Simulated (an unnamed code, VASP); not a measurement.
**MgSe (MgSe (001), 3 units) in two plane-wave programs**

One calculation is typed for both programs; each brings its own data sets and cutoff. How far apart do they land? The structure shown is the end of the VASP relaxation below.

Main program and level: unnamed code; plane waves, with VASP 6.6.1 beside it; single point at PBE and band structure at PBE.

### Step 1. Starting point

The cell holds 6 atoms: 3 Mg and 3 Se. Cell: a = 3.861 Å, b = 3.861 Å, c = 23.460 Å, α = 90.0°, β = 90.0°, γ = 90.0°. It derives from MgSe (rocksalt MgSe). Vacuum lies along c.

As a file:

```cif
data_structure
_symmetry_space_group_name_H-M 'P 1'
_symmetry_Int_Tables_number 1
_cell_length_a 3.8608
_cell_length_b 3.8608
_cell_length_c 23.4600
_cell_angle_alpha 90.000
_cell_angle_beta 90.000
_cell_angle_gamma 90.000
_cell_volume 349.69
loop_
_atom_site_label
_atom_site_type_symbol
_atom_site_fract_x
_atom_site_fract_y
_atom_site_fract_z
_atom_site_occupancy
Mg1 Mg 0.50000 0.50000 0.38791 1
Mg2 Mg 0.00000 0.00000 0.50000 1
Mg3 Mg 0.50000 0.50000 0.61209 1
Se4 Se 0.00000 0.00000 0.37890 1
Se5 Se 0.50000 0.50000 0.50000 1
Se6 Se 0.00000 0.00000 0.62110 1
```

### Step 2. VASP: relaxation, PBE

This run makes the geometry at which the two programs are then compared.

Lines of VASP's logs that name or quote its potential files are left out.

INCAR

```
SYSTEM = MgSe
PREC = Normal
ENCUT = 300
EDIFF = 1E-05
NELM = 120
ISMEAR = 0
SIGMA = 0.05
LREAL = .FALSE.
ALGO = Fast
GGA = PE
NBANDS = 18
LORBIT = 11
LWAVE = .FALSE.
LCHARG = .FALSE.
KPAR = 2
IBRION = 2
NSW = 40
ISIF = 2
EDIFFG = -0.03
POTIM = 0.4
MAXMIX = 40
IDIPOL = 3
LDIPOL = .TRUE.
DIPOL = 0.5 0.5 0.5
```

POSCAR

```
MgSe
1.0
    3.8608030300      0.0000000000      0.0000000000
    0.0000000000      3.8608030300      0.0000000000
    0.0000000000      0.0000000000     23.4600000000
Mg Se
3 3
Direct
    0.5000000000      0.5000000000      0.3836317136
    0.0000000000      0.0000000000      0.5000000000
    0.5000000000      0.5000000000      0.6163682864
    0.0000000000      0.0000000000      0.3836317136
    0.5000000000      0.5000000000      0.5000000000
    0.0000000000      0.0000000000      0.6163682864
```

KPOINTS

```
Automatic mesh
0
Gamma
8 8 1
0 0 0
```

The projector-augmented-wave data sets are Mg and Se (PBE family, release 64).

The run is started by

```bash
> mpirun -np 2 vasp_std
```

Numbers of over 12 decimals in the logs are rounded to 6 here.

Output:

```text
[banner, memory and clock lines left out]
running    2 mpi-ranks, on    1 nodes
 distrk:  each k-point on    1 cores,    2 groups
 distr:  one band on    1 cores,    1 groups

 POSCAR found type information on POSCAR MgSe
 POSCAR found :  2 types and       6 ions
 LDA part: xc-table for (Slater+PW92), standard interpolation
 POSCAR, INCAR and KPOINTS ok, starting setup
 FFT: planning ... GRIDC
 FFT: planning ... GRID_SOFT
 FFT: planning ... GRID
 WAVECAR not read
 entering main loop
       N       E                     dE             d eps       ncg     rms          rms(c)
DAV:   1     0.123024425787E+03    0.12302E+03   -0.58303E+03   540   0.614E+02
DAV:   2    -0.458811064317E+01   -0.12761E+03   -0.12459E+03   774   0.141E+02
DAV:   3    -0.225918223160E+02   -0.18004E+02   -0.17943E+02   596   0.603E+01
DAV:   4    -0.231299653014E+02   -0.53814E+00   -0.53768E+00   754   0.131E+01
DAV:   5    -0.231386940921E+02   -0.87288E-02   -0.87275E-02   692   0.143E+00    0.534E+00
RMM:   6    -0.219738425300E+02    0.11649E+01   -0.15251E+00   540   0.471E+00    0.323E+00
RMM:   7    -0.217571527007E+02    0.21669E+00   -0.16137E+00   540   0.469E+00    0.156E+00
RMM:   8    -0.217602988690E+02   -0.31462E-02   -0.23641E-01   540   0.211E+00    0.573E-01
RMM:   9    -0.217450732888E+02    0.15226E-01   -0.36380E-02   540   0.852E-01    0.148E-01
RMM:  10    -0.217470798250E+02   -0.20065E-02   -0.17844E-02   540   0.493E-01    0.209E-01
RMM:  11    -0.217461739522E+02    0.90587E-03   -0.19349E-03   540   0.212E-01    0.591E-02
RMM:  12    -0.217466726911E+02   -0.49874E-03   -0.16382E-03   540   0.168E-01    0.284E-02
RMM:  13    -0.217469400879E+02   -0.26740E-03   -0.23572E-04   544   0.682E-02    0.241E-02
RMM:  14    -0.217473692380E+02   -0.42915E-03   -0.93343E-05   475   0.399E-02    0.127E-02
RMM:  15    -0.217474553343E+02   -0.86096E-04   -0.39646E-05   418   0.223E-02    0.267E-03
RMM:  16    -0.217475419030E+02   -0.86569E-04   -0.10479E-05   373   0.129E-02    0.271E-03
RMM:  17    -0.217475599000E+02   -0.17997E-04   -0.40658E-06   300   0.707E-03    0.254E-03
RMM:  18    -0.217475671535E+02   -0.72535E-05   -0.98166E-07   229   0.457E-03
   1 F= -.21747567E+02 E0= -.21747567E+02  d E =-.217476E+02
[...]
2 F= -.21790420E+02 E0= -.21790420E+02  d E =-.428533E-01
[...]
3 F= -.21861028E+02 E0= -.21861028E+02  d E =-.113461E+00
 curvature:  -2.32 expect dE=-0.394E-02 dE for cont linesearch -0.394E-02
 ZBRENT: extrapolating
 opt :   4.9334  next Energy=   -21.865230 (dE=-0.118E+00)
 bond charge predicted
       N       E                     dE             d eps       ncg     rms          rms(c)
DAV:   1    -0.218630034137E+02   -0.19743E-02   -0.78293E-01   590   0.433E+00    0.303E-01
RMM:   2    -0.218647169714E+02   -0.17136E-02   -0.32468E-02   540   0.899E-01    0.258E-01
RMM:   3    -0.218650760492E+02   -0.35908E-03   -0.47374E-03   543   0.358E-01    0.873E-02
RMM:   4    -0.218651312357E+02   -0.55187E-04   -0.10585E-03   549   0.168E-01    0.516E-02
RMM:   5    -0.218651413202E+02   -0.10084E-04   -0.36233E-04   534   0.938E-02    0.225E-02
RMM:   6    -0.218651441847E+02   -0.28645E-05   -0.38835E-05   450   0.391E-02
   4 F= -.21865144E+02 E0= -.21865144E+02  d E =-.117577E+00
 curvature:  -2.47 expect dE=-0.598E-04 dE for cont linesearch -0.184E-05
 trial: gam= 0.00446 g(F)=  0.242E-04 g(S)=  0.000E+00 ort =-0.189E-03 (trialstep = 0.179E+01)
 search vector abs. value=  0.234E-04
 reached required accuracy - stopping structural energy minimisation
```

From OUTCAR (step 2):

```text
ion  position               nearest neighbor table
   1  0.500  0.500  0.384-   5 2.73   4 2.73   4 2.73   4 2.73   4 2.73
   2  0.000  0.000  0.500-   4 2.73   6 2.73   5 2.73   5 2.73   5 2.73   5 2.73
   3  0.500  0.500  0.616-   5 2.73   6 2.73   6 2.73   6 2.73   6 2.73
   4  0.000  0.000  0.384-   2 2.73   1 2.73   1 2.73   1 2.73   1 2.73
   5  0.500  0.500  0.500-   1 2.73   3 2.73   2 2.73   2 2.73   2 2.73   2 2.73
   6  0.000  0.000  0.616-   2 2.73   3 2.73   3 2.73   3 2.73   3 2.73

  LATTYP: Found a simple tetragonal cell.
 ALAT       =     3.8608030300
 C/A-ratio  =     6.0764560683

 Subroutine GETGRP returns: Found 16 space group operations
 (whereof 16 operations were pure point group operations)

The static configuration has the point symmetry D_4h.

 Found     15 irreducible k-points:

   k-points           NKPTS =     15   k-points in BZ     NKDIM =     15   number of bands    NBANDS=     18

   dimension x,y,z NGX =    16 NGY =   16 NGZ =  100
   dimension x,y,z NGXF=    32 NGYF=   32 NGZF=  200

   ENCUT  =  300.0 eV  22.05 Ry    4.70 a.u.   5.45  5.45 33.13*2*pi/ulx,y,z

   NELECT =      24.0000    total number of electrons

 k-points in reciprocal lattice and weights: Automatic mesh
   0.00000000  0.00000000  0.00000000       0.016
   0.12500000  0.00000000  0.00000000       0.062
   0.25000000  0.00000000  0.00000000       0.062
   0.37500000  0.00000000  0.00000000       0.062
   0.50000000  0.00000000  0.00000000       0.031
   0.12500000  0.12500000  0.00000000       0.062
   0.25000000  0.12500000  0.00000000       0.125
   0.37500000  0.12500000  0.00000000       0.125
   0.50000000  0.12500000  0.00000000       0.062
[...]
0.50000000  0.37500000  0.00000000       0.062
   0.50000000  0.50000000  0.00000000       0.016

 dipolmoment           0.000000      0.000000     -0.000000 electrons x Angstroem

 average (electrostatic) potential at core
       1 -43.7220       2 -43.4772       3 -43.7220       4 -58.9775       5 -59.3288
       6 -58.9775

 E-fermi :  -2.1829

 k-point     1 :       0.0000    0.0000    0.0000
  band No.  band energies     occupation
    ...
      8      -3.0397      2.00000
      9      -2.9540      2.00000
     10      -2.9540      2.00000
     11      -2.5090      2.00000
     12      -2.5090      2.00000
     13      -0.2211      0.00000
     14       0.4916      0.00000
     15       0.8235      0.00000
     16       2.0725      0.00000
     17       2.4165      0.00000
    ...

 k-point     2 :       0.1250    0.0000    0.0000
  band No.  band energies     occupation
    ...
      8      -3.6687      2.00000
      9      -3.1469      2.00000
     10      -2.8951      2.00000
     11      -2.6754      2.00000
     12      -2.4876      2.00000
     13       0.4298      0.00000
     14       0.9283      0.00000
     15       1.0609      0.00000
     16       2.5842      0.00000
     17       2.6557      0.00000
    ...

 k-point     3 :       0.2500    0.0000    0.0000
  band No.  band energies     occupation
    ...
      8      -3.4541      2.00000
      9      -3.2242      2.00000
     10      -2.7748      2.00000
     11      -2.7433      2.00000
     12      -2.4526      2.00000
     13       1.2457      0.00000
     14       1.2758      0.00000
     15       1.7100      0.00000
     16       2.7491      0.00000
     17       3.0102      0.00000
    ...

  Total       -1.5685919     -1.5685919      0.1195554      0.0000000      0.0000000      0.0000000
  in kB       -7.1868279     -7.1868279      0.5477680      0.0000000      0.0000000      0.0000000
  external PRESSURE =      -4.6086293 kB  Pullay stress =       0.0000000 kB

  energy-cutoff  :      300.00
  volume of cell :      349.69
      direct lattice vectors                 reciprocal lattice vectors
     3.860803030  0.000000000  0.000000000     0.259013473  0.000000000  0.000000000
     0.000000000  3.860803030  0.000000000     0.000000000  0.259013473  0.000000000
     0.000000000  0.000000000 23.460000000     0.000000000  0.000000000  0.042625746

 POSITION                                       TOTAL-FORCE (eV/Angst)
 -----------------------------------------------------------------------------------
      1.93040      1.93040      9.10042         0.000000     -0.000000     -0.015004
      0.00000      3.86080     11.73000         0.000000      0.000000     -0.000000
      1.93040      1.93040     14.35958        -0.000000      0.000000      0.015004
      0.00000      3.86080      8.88904         0.000000     -0.000000     -0.009388
      1.93040      1.93040     11.73000         0.000000      0.000000     -0.000000
      0.00000      3.86080     14.57096         0.000000      0.000000      0.009388
 -----------------------------------------------------------------------------------
    total drift:                                0.000000      0.000000      0.000000

  FREE ENERGIE OF THE ION-ELECTRON SYSTEM (eV)
  ---------------------------------------------------
  free  energy   TOTEN  =       -21.8651441847 eV

  energy  without entropy=      -21.8651441847  energy(sigma->0) =      -21.86514418

 reached required accuracy - stopping structural energy minimisation

 vacuum level on the upper side and lower side of the slab         2.870         2.870

 total charge
# of ion       s       p       d       tot
------------------------------------------
    1        0.145   0.112   0.029   0.286
    2        0.142   0.118   0.031   0.291
    3        0.145   0.112   0.029   0.286
    4        1.437   2.448   0.008   3.894
    5        1.434   2.517   0.013   3.964
    6        1.437   2.448   0.008   3.894
--------------------------------------------------
tot          4.739   7.755   0.120  12.614

[... 3 further parts left out ...]
```

CONTCAR:

```
MgSe
   1.00000000000000
     3.8608030300000000    0.0000000000000000    0.0000000000000000
     0.0000000000000000    3.8608030300000000    0.0000000000000000
     0.0000000000000000    0.0000000000000000   23.4600000000000009
  Mg              Se
     3     3
Direct
     0.5000000000000000    0.5000000000000000    0.3879121663410162
     0.0000000000000000    1.0000000000000000    0.5000000000000000
     0.5000000000000000    0.5000000000000000    0.6120878336589838
     0.0000000000000000    1.0000000000000000    0.3789018208172652
     0.5000000000000000    0.5000000000000000    0.5000000000000000
     0.0000000000000000    1.0000000000000000    0.6210981791827348
```

### Step 3. The unnamed code: single point, PBE

The unnamed code runs on its default PAW (the set named soft_2) files.

The same cell, functional, mesh and smearing now go to the unnamed code, which takes its cutoff from its data sets.

input.yaml

```yaml
crystal:
  lattice:
    - [3.86080303, 0.0, 0.0]
    - [0.0, 3.86080303, 0.0]
    - [0.0, 0.0, 23.46]
  atoms:
    - { symbol: Mg, position: [0.5, 0.5, 0.38791217] }
    - { symbol: Mg, position: [0.0, 0.0, 0.5] }
    - { symbol: Mg, position: [0.5, 0.5, 0.61208783] }
    - { symbol: Se, position: [0.0, 0.0, 0.37890182] }
    - { symbol: Se, position: [0.5, 0.5, 0.5] }
    - { symbol: Se, position: [0.0, 0.0, 0.62109818] }
hamiltonian:
  xc: pbe
  pseudopotentials: { kind: paw }
kpoints:
  mp_grid: { grid: [8, 8, 1] }
scf:
  occupations: { method: gaussian, width: 0.05 }
  n_extra_bands: 5
efield:
  axis: 3
  dipole_correction: true
  ramp_width: 0.04
output:
  forces: true
  eigenvalues: true
  write_density: true
  write_potential: true
  elf: true
  volumetric_format: npy
```

The run is started by

```bash
> dft run input.yaml --threads 4 --pin off --max-ram 9216MiB --backend cpu --events-out ev --progress --plain --runs-dir out
```

Output:

```text
scf.n_extra_bands = 5 over 39 filled bands (N_el = 78.0): the run solves 44 bands
Engine: dft, x86_64-unknown-linux-gnu
Pseudopotentials: kind: paw
Pseudopotential: Mg, paw, valence charge 10, recommended cutoff 420 eV (normal), Mg.paw
Pseudopotential: Se, paw, valence charge 16, recommended cutoff 420 eV (normal), Se.paw
Functional definition: PBE
  parameter kappa = 0.804
  parameter beta = 0.066725
  exchange = pbe_x(kappa = kappa, mu = beta*pi^2/3)
  correlation = pbe_c(beta = beta)
Crystal: 6 atoms, lattice volume = 349.690 Å³
Basis set: ecut = 420 eV, 6895 PW (Γ), exchange–correlation on 54×54×320 points (8 copies of the dense FFT grid, shifted against one another)
Bands: 44, of which v1, the nominal top of the filled ones, is band 39 counted from 1 (38 counted from 0)
Symmetry: 8 space group operations
k-points: 15 of 64
Non-local potential: Mg, projectors of the file, l = 0: 3, l = 1: 2, l = 2: 1
Non-local potential: Se, projectors of the file, l = 0: 2, l = 1: 2, l = 2: 3, l = 3: 1
PAW form: soft (Blöchl's): semilocal exchange-correlation on the pseudo side does not see the compensation charge
PAW one-centre angular grid: Mg, 110 points (default); XC on 64 Gauss nodes
PAW one-centre angular grid: Se, 590 points (default); XC on 64 Gauss nodes
Initial density: superposition of atomic densities (neutral atoms: chi_scale 0, normalization atom), corrected by the library's trained network
Initial wavefunctions: pseudopotential atomic-orbital guess
Functional: x = pbe(κ = 0.804, μ = 0.219515), c = pbe(β = 0.066725)
SCF iter   1: F=—  HF=-22185.488882 eV  |F-HF|=—  |Δ(HF+E_count)|=         —  Δρ=8.55e-4  dr2=5.15e-3  ethr=1.77e-3  p=0.000 e·Å  D=6.83e-14 V/Å  ΔV_dip=-0.00 eV  dr2_dipole=1.74e-8  V_vac-E_F(+/−)=4.49/4.49 eV  ⟨swp⟩=11.1  Hψ=2906  notcnv=0
efield: sawtooth ramp at fractional position 0.9800 (placed from the atoms, in the widest stretch of the axis that holds none; the zero of the levels goes with the place), width 0.0400; the density the first Hamiltonian is built on has a dipole p = 0.000 e·Å; the dipole correction subtracts the counter field D = 6.83e-14 V/Å, which shifts the + side's vacuum level by -0.00 eV against the − side's; the planar-averaged density in the ramp window peaks in size at 7.9e-6 e/Å³
preconditioner: auto → Resta (q_TF=auto, 2.125 Å⁻¹)  ε∞=2.2  [insulator: Δε(μ)=1.865 eV  Ē_g=8.763 eV  σ=0.050 eV  W_gap=1.00  n_scr=58 (ndim 8)  ℏωp=9.7 eV  f_vac=0.607  D(μ)=0.00/eV (n_scr^D=0)  ε∞_Penn≈2.2  vacuum switching on, ρ_ref=5.6e-3 e/Å³]
SCF iter   2: F=—  HF=-22185.488639 eV  |F-HF|=—  |Δ(HF+E_count)|=   2.43e-4  Δρ=3.96e-4  dr2=6.33e-4  ethr=6.60e-6  p=0.000 e·Å  D=3.02e-5 V/Å  ΔV_dip=-0.00 eV  dr2_dipole=3.70e-8  V_vac-E_F(+/−)=4.46/4.46 eV  ⟨swp⟩=2.7  Hψ=1029  notcnv=0  defer=13
SCF iter   3: F=—  HF=-22185.489004 eV  |F-HF|=—  |Δ(HF+E_count)|=   3.65e-4  Δρ=1.28e-4  dr2=4.54e-5  ethr=8.11e-7  p=-0.000 e·Å  D=-4.76e-5 V/Å  ΔV_dip=0.00 eV  dr2_dipole=9.49e-8  V_vac-E_F(+/−)=4.46/4.46 eV  ⟨swp⟩=2.0  Hψ=843  notcnv=0  defer=13
SCF iter   4: F=—  HF=-22185.489124 eV  |F-HF|=—  |Δ(HF+E_count)|=   1.20e-4  Δρ=3.41e-5  dr2=4.46e-6  ethr=5.81e-8  p=0.000 e·Å  D=7.56e-5 V/Å  ΔV_dip=-0.00 eV  dr2_dipole=2.46e-7  V_vac-E_F(+/−)=4.46/4.46 eV  ⟨swp⟩=2.0  Hψ=1196  notcnv=0  defer=13
SCF iter   5: F=—  HF=-22185.489126 eV  |F-HF|=—  |Δ(HF+E_count)|=   2.59e-6  Δρ=9.96e-6  dr2=1.06e-6  ethr=5.72e-9  p=-0.000 e·Å  D=-8.71e-5 V/Å  ΔV_dip=0.00 eV  dr2_dipole=3.25e-7  V_vac-E_F(+/−)=4.46/4.46 eV  ⟨swp⟩=2.0  Hψ=1186  notcnv=0  defer=13
SCF iter   6: F=—  HF=-22185.489126 eV  |F-HF|=—  |Δ(HF+E_count)|=   4.46e-8  Δρ=3.90e-6  dr2=2.09e-7  ethr=1.36e-9  p=0.000 e·Å  D=4.15e-5 V/Å  ΔV_dip=-0.00 eV  dr2_dipole=7.40e-8  V_vac-E_F(+/−)=4.46/4.46 eV  ⟨swp⟩=2.0  Hψ=1189  notcnv=0  defer=13
SCF iter   7: F=-22185.489126 eV  HF=-22185.489126 eV  |F-HF|=6.62e-8  |Δ(HF+E_count)|=   8.81e-8  Δρ=1.53e-6  dr2=7.95e-9  ethr=1.28e-10  p=-0.000 e·Å  D=-1.23e-6 V/Å  ΔV_dip=0.00 eV  dr2_dipole=6.59e-11  V_vac-E_F(+/−)=4.46/4.46 eV  ⟨swp⟩=17.3  Hψ=4578  notcnv=0
SCF 1 converged in 7 iterations: F = -22185.489126 eV  dr2 = 7.95e-9
  greatest PAW one-centre occupation: 1.000 electrons in one spin orbital (limit 2), on the Mg atom at site 1 (counted from 0), in its partial waves of l = 0
WARN: The input density's exchange-correlation potential varies sharply where the density is thin. Do not read a vacuum level from v_tot or v_xc, or from such a field of the output density. On a cell that repeats whose density bears no net charge and no dipole along the vacuum's axis use v_es (v_loc + v_h of the components); under efield.dipole_correction with no amplitude use v_es + v_field, which holds any external [...]
SCF converged after 7 iterations
Free energy (F): -22185.489126 eV
Harris-Foulkes:  -22185.489126 eV  (|F-HF|=6.62e-8)
Internal energy: -22185.489126 eV  (E = F + TS)
E sigma→0 (E₀):  -22185.489126 eV
Fermi energy:    0.062251 eV
Dipole field:    D = 0.000007 V/Å  (p = 0.000014 e·Å, saw-weighted, corrected)
Work function:   Φ+ = 4.4629 eV   Φ− = 4.4630 eV
Levels:          The Fermi level and band energies are counted from a zero that moves with the ramp; work functions are not
--- Per-component energies (eV) ---
  E_band       = -2755.899180
  E_kinetic    = 586.613313
  E_local      = -74987.478066  (includes V_loc(G=0)·N_el)
  E_nonlocal   = -1503.860670
  E_hartree    = 36493.237825
  E_xc         = -401.998451
  E_vxc        = -409.946299  (∫ρ·V_xc dr)
  E_paw        = -6611.208146  (= ΣΔE_a)
  E_vpaw       = 572.292306  (= ΣTr[D̂ρ^β])
  E_aug_tail   = -0.001787  (compensation charges beyond the density's cutoff)
  E_efield     = 0.000000  (sawtooth field / dipole correction)
  E_vefield    = 0.000000  (∫n·V_field dr)
  E_ewald      = 24239.206858
  E_smearing   = -0.000000  (= −TS)
  E_closure    = 0.000000  (closes the sum)
  Σ components = -22185.489126   (vs F -22185.489126, Δ=0.00e0)
--- Forces (eV/Å), atoms counted from 1 ---
  atom   1  Mg     0.00000000     0.00000000    -0.02224039
  atom   2  Mg     0.00000000     0.00000000     0.00000815
  atom   3  Mg    -0.00000000     0.00000000     0.02225252
  atom   4  Se    -0.00000000     0.00000000    -0.00939094
  atom   5  Se     0.00000000     0.00000000    -0.00001309
  atom   6  Se    -0.00000000     0.00000000     0.00937968
  max |Σ_I F_I| component: 4.07e-6 eV/Å
--- Band table (eV; the first three rows and the last of 15) ---
  k-point 0: bands = [... 35 lower, -1.3739, -1.3739, -0.9334, -0.9334, 1.3714, 2.0786, 2.4142, 3.6504, ... 1 higher]
  k-point 1: bands = [... 35 lower, -1.5695, -1.3154, -1.1002, -0.9122, 2.0204, 2.5133, 2.6508, 4.1785, ... 1 higher]
  k-point 2: bands = [... 35 lower, -1.6467, -1.2006, -1.1646, -0.8777, 2.8351, 2.8638, 3.2927, 4.3337, ... 1 higher]
  k-point 14: bands = [... 35 lower, -2.9098, -2.9098, -2.0270, -1.4704, 1.0004, 1.9254, 2.4377, 3.9632, ... 1 higher]
```

Run time: 5 s. Hardware: 4 threads of Intel Xeon Platinum 8488C (Sapphire Rapids), shared host; peak memory 0.77 GiB.

### Step 4. Side by side

Known differences besides the potentials themselves: the data sets hold 78 valence electrons in the unnamed code (default PAW (the set named soft_2) files) and 24 in VASP; the cutoff is 420 eV in the unnamed code and 300 eV in VASP (PREC = Normal); VASP leaves aspherical gradient terms in its spheres out (LASPH is not set), the unnamed code keeps them. Total energies have different zeros and are not compared.

The two programs side by side:

```csv
quantity,unnamed code,VASP,difference
gap on the k mesh (eV),1.878,1.853,+0.025
```

At this near-relaxed geometry the largest component of a force difference is 7 meV/Å. A gap on the mesh is an upper bound, since the band edges may lie between its points. VASP's last cycles still show a density residual of 2e-03, so its state may not be settled.

[end of part 1 of 2]

[Lines on the potential files, build, host, timing and source positions are cut from VASP's logs without a mark.]

[Logs are printed without paths, hosts, clocks, repeated set-up lines and the standing remarks that a program may print on its own settings, such as how far it seeks lower states.]

[Hosts, paths, dates, database ids (printed as entryN), source tags and the programs' standing remarks are cut or masked in the printed files.]
